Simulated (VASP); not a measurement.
Computed with PBE GGA, VASP's PBE PAW potentials (set 64) (plane waves; VASP 6.6.1).

VASP ran on this input.

### INCAR
```
! general
SYSTEM  = Nb
PREC    = Accurate
ENCUT   = 480
LREAL   = .FALSE.   ! projection in real space or not
LASPH   = .TRUE.   ! aspherical one-centre terms

! electronic loop
EDIFF   = 1E-7
NELM    = 100
ALGO    = Normal   ! blocked Davidson
LMAXMIX = 4   ! l cut-off of mixed one-centre charges

! smearing
ISMEAR  = 1   ! Methfessel-Paxton
SIGMA   = 0.1

! functional
GGA     = PE

! ions
ISIF    = 2   ! forces and stress, cell fixed

! output
LWAVE   = .FALSE.
LCHARG  = .FALSE.
```

POSCAR:
```
Nb
3.3219260
 -0.4975124087   0.4999999708   0.4999999708
  0.4975124087  -0.4999999708   0.4999999708
  0.4975124087   0.4999999708  -0.4999999708
Nb
1
direct
  0.0000000000   0.0000000000   0.0000000000
```

**KPOINTS**
```
kpoints
0
gamma
 14 14 14
0 0 0
```

POTCAR, in this order: Nb_sv (PBE.64 set). Program: vasp_std.

The resulting files:

### OUTCAR
```
 ion  position               nearest neighbor table
   1  0.000  0.000  0.000-
  LATTYP: Found a body centered tetragonal cell.
 ALAT       =     3.3219258060
 C/A-ratio  =     0.9950248756
 Subroutine PRICEL returns:
 Original cell was already a primitive cell.
 Subroutine GETGRP returns: Found 16 space group operations
The static configuration has the point symmetry D_4h.
The dynamic configuration has the point symmetry D_4h.
 Subroutine INISYM returns: Found 16 space group operations
 Subroutine IBZKPT returns following result:
 Found    244 irreducible k-points:

 Following reciprocal coordinates:
            Coordinates               Weight
  0.000000  0.000000  0.000000      1.000000
  0.071429  0.000000  0.000000      4.000000
  0.142857  0.000000  0.000000      4.000000
  0.214286  0.000000  0.000000      4.000000
  0.285714  0.000000  0.000000      4.000000
  0.357143  0.000000  0.000000      4.000000
  0.428571  0.000000  0.000000      4.000000
  0.500000  0.000000  0.000000      2.000000
  0.000000  0.071429  0.000000      8.000000
  0.071429  0.071429  0.000000     16.000000
  0.142857  0.071429 -0.000000     16.000000
  0.214286  0.071429  0.000000     16.000000
  0.285714  0.071429  0.000000     16.000000
  0.357143  0.071429  0.000000     16.000000
  0.428571  0.071429  0.000000     16.000000
 -0.000000  0.142857  0.000000      8.000000
  0.071429  0.142857  0.000000     16.000000
  0.142857  0.142857  0.000000     16.000000
  0.214286  0.142857  0.000000     16.000000
  0.285714  0.142857  0.000000     16.000000
  0.357143  0.142857  0.000000     16.000000
  0.428571  0.142857  0.000000      8.000000
 -0.071429  0.142857  0.000000      8.000000
  0.000000  0.214286 -0.000000      8.000000
  0.071429  0.214286 -0.000000     16.000000
  0.142857  0.214286 -0.000000     16.000000
  0.214286  0.214286 -0.000000     16.000000
  0.285714  0.214286  0.000000     16.000000
  0.357143  0.214286  0.000000     16.000000
 -0.142857  0.214286 -0.000000     16.000000
  0.000000  0.285714  0.000000      8.000000
  0.071429  0.285714  0.000000     16.000000
  0.142857  0.285714 -0.000000     16.000000
  0.214286  0.285714  0.000000     16.000000
  0.285714  0.285714  0.000000     16.000000
  0.357143  0.285714  0.000000      8.000000
 -0.214286  0.285714  0.000000     16.000000
 -0.142857  0.285714  0.000000      8.000000
  0.000000  0.357143  0.000000      8.000000
  0.071429  0.357143  0.000000     16.000000
   k-points           NKPTS =    244   k-points in BZ     NKDIM =    244   number of bands    NBANDS=     10
   number of dos      NEDOS =    301   number of ions     NIONS =      1
   total plane-waves  NPLWV =  13824
   dimension x,y,z NGX =    24 NGY =   24 NGZ =   24
   dimension x,y,z NGXF=    48 NGYF=   48 NGZF=   48
   ions per type =               1
   PREC   = accura    normal or accurate (medium, high low for compatibility)
   ISTART =      0    job   : 0-new  1-cont  2-samecut
   ICHARG =      2    charge: 1-file 2-atom 10-const
   ISPIN  =      1    spin polarized calculation?
   LNONCOLLINEAR =      F non collinear calculations
   LSORBIT =      F    spin-orbit coupling
   INIWAV =      1    electr: 0-lowe 1-rand  2-diag
   ENCUT  =  480.0 eV  35.28 Ry    5.94 a.u.   5.13  5.13  5.13*2*pi/ulx,y,z
   NELM   =    100;   NELMIN=  2; NELMDL= -5     # of ELM steps
   EDIFF  = 0.1E-06   stopping-criterion for ELM
   LREAL  =      F    real-space projection
   NLSPLINE    = F    spline interpolate recip. space projectors
   LMAXMIX     =    4 max onsite mixed and CHGCAR
...
```

File OSZICAR:
```
       N       E                     dE             d eps       ncg     rms          rms(c)
DAV:   1     0.108306114217E+03    0.10831E+03   -0.71724E+03  4904   0.122E+03
DAV:   2    -0.562651295525E+01   -0.11393E+03   -0.11112E+03  5324   0.428E+02
DAV:   3    -0.103926787972E+02   -0.47662E+01   -0.45361E+01  7258   0.737E+01
DAV:   4    -0.106380141529E+02   -0.24534E+00   -0.24235E+00  6778   0.153E+01
DAV:   5    -0.106493945488E+02   -0.11380E-01   -0.11373E-01  7672   0.265E+00    0.706E+00
DAV:   6    -0.102510734952E+02    0.39832E+00   -0.78800E-01  7524   0.117E+01    0.246E+00
DAV:   7    -0.102057884841E+02    0.45285E-01   -0.23581E-01  7616   0.631E+00    0.945E-01
DAV:   8    -0.102107627404E+02   -0.49743E-02   -0.12143E-02  5614   0.167E+00    0.645E-02
DAV:   9    -0.102107975956E+02   -0.34855E-04   -0.11436E-03  8472   0.396E-01    0.445E-02
DAV:  10    -0.102108150104E+02   -0.17415E-04   -0.27177E-05  5782   0.792E-02    0.153E-02
DAV:  11    -0.102108079932E+02    0.70172E-05   -0.58540E-06  5550   0.480E-02    0.261E-03
DAV:  12    -0.102108078797E+02    0.11347E-06   -0.23575E-07  5074   0.695E-03    0.114E-03
DAV:  13    -0.102108077084E+02    0.17136E-06   -0.39556E-08  2890   0.280E-03    0.367E-04
DAV:  14    -0.102108076995E+02    0.88910E-08   -0.11129E-08  2786   0.162E-03
   1 F= -.10210808E+02 E0= -.10210695E+02  d E =-.336682E-03
```

### OUTCAR
```
------------------------ aborting loop because EDIFF is reached ----------------------------------------
  FORCE on cell =-STRESS in cart. coord.  units (eV):
  Direction    XX          YY          ZZ          XY          YZ          ZX
  --------------------------------------------------------------------------------------
  Total       -0.0848798     -0.1516882     -0.1516882      0.0000000      0.0000000      0.0000000
  in kB       -7.4566104    -13.3256560    -13.3256560      0.0000000      0.0000000      0.0000000
  external PRESSURE =     -11.3693075 kB  Pullay stress =       0.0000000 kB
  volume of cell :       18.24
      direct lattice vectors                 reciprocal lattice vectors
    -1.652699406  1.660962903  1.660962903     0.000000000  0.301030203  0.301030203
     1.652699406 -1.660962903  1.660962903     0.302535354  0.000000000  0.301030203
     1.652699406  1.660962903 -1.660962903     0.302535354  0.301030203  0.000000000
 POSITION                                       TOTAL-FORCE (eV/Angst)
 -----------------------------------------------------------------------------------
      0.00000      0.00000      0.00000         0.000000      0.000000     -0.000000
 -----------------------------------------------------------------------------------
    total drift:                                0.000000      0.000000     -0.000000
  FREE ENERGIE OF THE ION-ELECTRON SYSTEM (eV)
  ---------------------------------------------------
  free  energy   TOTEN  =       -10.2108076995 eV

  energy  without entropy=      -10.2104710176  energy(sigma->0) =      -10.21069547
```
(Selected blocks of OUTCAR.)

**OUTCAR**
```
 val. band max:       11.0081039678   @ k =   0.2143  -0.1429   0.1429

 cond. band min:      11.0208077990   @ k =   0.5000   0.5000   0.1429


 Fermi energy:        11.0141637031

 k-point     1 :       0.0000    0.0000    0.0000
  band No.  band energies     occupation
      1     -43.3843      2.00000
      2     -18.7079      2.00000
      3     -18.7079      2.00000
      4     -18.7077      2.00000
      5       5.0854      2.00000
      6      11.3364     -0.00005
      7      11.3912     -0.00000
      8      11.3912     -0.00000
      9      14.2037      0.00000
     10      14.2781      0.00000

 k-point     2 :       0.0714    0.0000    0.0000
  band No.  band energies     occupation
      1     -43.3730      2.00000
      2     -18.7774      2.00000
      3     -18.7286      2.00000
      4     -18.7083      2.00000
      5       5.2920      2.00000
      6      11.2661     -0.00212
      7      11.3072     -0.00027
      8      11.5887     -0.00000
      9      14.0140      0.00000
     10      14.2765      0.00000

 k-point     3 :       0.1429    0.0000    0.0000
  band No.  band energies     occupation
      1     -43.3413      2.00000
      2     -18.9692      2.00000
      3     -18.7870      2.00000
      4     -18.7094      2.00000
      5       5.8657      2.00000
      6      10.9368      1.96572
      7      11.1696     -0.05032
      8      12.1688     -0.00000
      9      13.6926      0.00000
     10      14.2883      0.00000

 k-point     4 :       0.2143    0.0000    0.0000
  band No.  band energies     occupation
      1     -43.2951      2.00000
      2     -19.2386      2.00000
      3     -18.8702      2.00000
      4     -18.7110      2.00000
      5       6.6435      2.00000
      6      10.5066      2.00000
      7      10.9367      1.96632
      8      13.0925      0.00000
      9      13.6153      0.00000
     10      14.3471      0.00000

 k-point     5 :       0.2857    0.0000    0.0000
...
```

The compound is Nb in the bcc structure. This cell was strained or had an atom moved on purpose.
